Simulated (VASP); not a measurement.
**SbP: single point with PBE+D3(BJ)**

The system is SbP, a slab with vacuum.

```xyz
2
Lattice="3.5585 0.0000 0.0000 -1.7793 3.0818 0.0000 0.0000 0.0000 28.0000" Properties=species:S:1:pos:R:3 pbc="T T T"
P     0.0000    2.0545   14.6765
Sb    1.7793    1.0273   13.3235
```

The cell was built by a generator and needn't be a form met in nature.

```
Program                : VASP 6.6.1
Task                   : single point
Functional             : PBE
Dispersion             : D3(BJ)
Potentials or basis    : VASP PAW PBE potentials, release 64 (P, Sb)
Cutoff                 : 520 eV
k mesh                 : 6 × 6 × 1
Occupations            : gaussian, width 0.1 eV
Spin                   : no spin polarisation
Dipole correction      : yes
Further INCAR settings : ALGO = Normal; EDIFF = 1e-07; NBANDS = 12
```

The largest force is 1.952 eV/Å, the band gap on the k mesh is 1.82 eV, indirect (least direct gap 2.14 eV) and the dispersion energy per atom is -0.242 eV.

Forces in eV/Å, atoms in the order of the input:
```
P    0.000  0.000  1.952
Sb   0.000  0.000 -1.952
```

Levels at points of the mesh, in eV from the valence-band top:
| k point | band 3 | band 4 | band 5 | band 6 | band 7 | band 8 |
| --- | --- | --- | --- | --- | --- | --- |
| (0.00, 0.00, 0.00) | -0.41 | 0.00 | 0.00 | 3.01 | 4.09 | 4.09 |
| (0.50, 0.00, 0.00) | -3.07 | -1.98 | -1.28 | 1.96 | 3.44 | 5.16 |

Wall time 72 s on 1 thread of Intel(R) Xeon(R) Platinum 8259CL CPU @ 2.50GHz (Skylake/Cascade Lake) (shared host), peak memory 0.39 GiB.

Caveat: spin-orbit coupling is left out, which moves the levels of the heavy elements. A hybrid or GW would open this gap; PBE tends to underestimate it.
